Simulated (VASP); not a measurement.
Computed with PBEsol GGA, VASP's PBE PAW potentials (set 64) (plane waves; VASP).

The input files of a VASP run:

INCAR:
```
SYSTEM = HfO2
PREC = Accurate
ENCUT = 600
EDIFF = 1E-7
NELM = 100
ALGO = Normal
LREAL = .FALSE.
LASPH = .TRUE.
ISMEAR = 0
SIGMA = 0.05
GGA = PS
LMAXMIX = 6
LWAVE = .FALSE.
LCHARG = .FALSE.
ISIF = 3
IBRION = 2
NSW = 40
EDIFFG = -0.01
PSTRESS = 300
```

**POSCAR**
```
HfO2
1.0
  0.0000000000   2.4342952041   2.4342952041
  2.4342952041   0.0000000000   2.4342952041
  2.4342952041   2.4342952041   0.0000000000
Hf O
1 2
Direct
  0.0000000000   0.0000000000   0.0000000000
  0.2500000000   0.2500000000   0.2500000000
  0.7500000000   0.7500000000   0.7500000000
```

**KPOINTS**
```
Automatic
0
G
 8 8 8
0 0 0
```

POTCAR, in this order: Hf_pv O (PBE.64 set). Program: vasp_std.

Unless said otherwise, spin-orbit coupling is left out, though it shifts the bands of the heavy elements here.

Q: What does the run give for the energy per atom (σ→0) and band gap (on the k-mesh)?

A: 
| Quantity | Result |
|---|---|
| energy per atom (σ→0) | -10.466 eV/atom |
| band gap (on the k-mesh) | 3.98 eV |

**OSZICAR**
```
...
DAV:   1    -0.313971820109E+02    0.69853E-02   -0.46635E-03   996   0.684E-01    0.255E-01
DAV:   2    -0.313970301863E+02    0.15182E-03   -0.62012E-04   961   0.200E-01    0.906E-02
DAV:   3    -0.313970061712E+02    0.24015E-04   -0.30543E-05  1045   0.544E-02    0.534E-02
DAV:   4    -0.313970022331E+02    0.39382E-05   -0.15398E-05  1087   0.350E-02    0.356E-02
DAV:   5    -0.313970031136E+02   -0.88050E-06   -0.14506E-06  1045   0.901E-03    0.172E-02
DAV:   6    -0.313970027985E+02    0.31506E-06   -0.29607E-07   905   0.384E-03    0.183E-03
DAV:   7    -0.313970028031E+02   -0.46007E-08   -0.10040E-08   449   0.968E-04
   3 F= -.25992048E+02 E0= -.25992048E+02  d E =-.101599E-04
```

The compound is HfO2 in the fluorite structure, the high-temperature cubic form, which is unstable at 0 K; the monoclinic form is the stable one at ambient pressure, but not at high pressure. This run relaxes it under an external pressure of 30 GPa, from a cell that is already close to its relaxed volume at that pressure. F and E0 in the last line of OSZICAR include the PV term, which the energy per atom in the table leaves out. Symmetry was kept, so distortions that lower it aren't found.
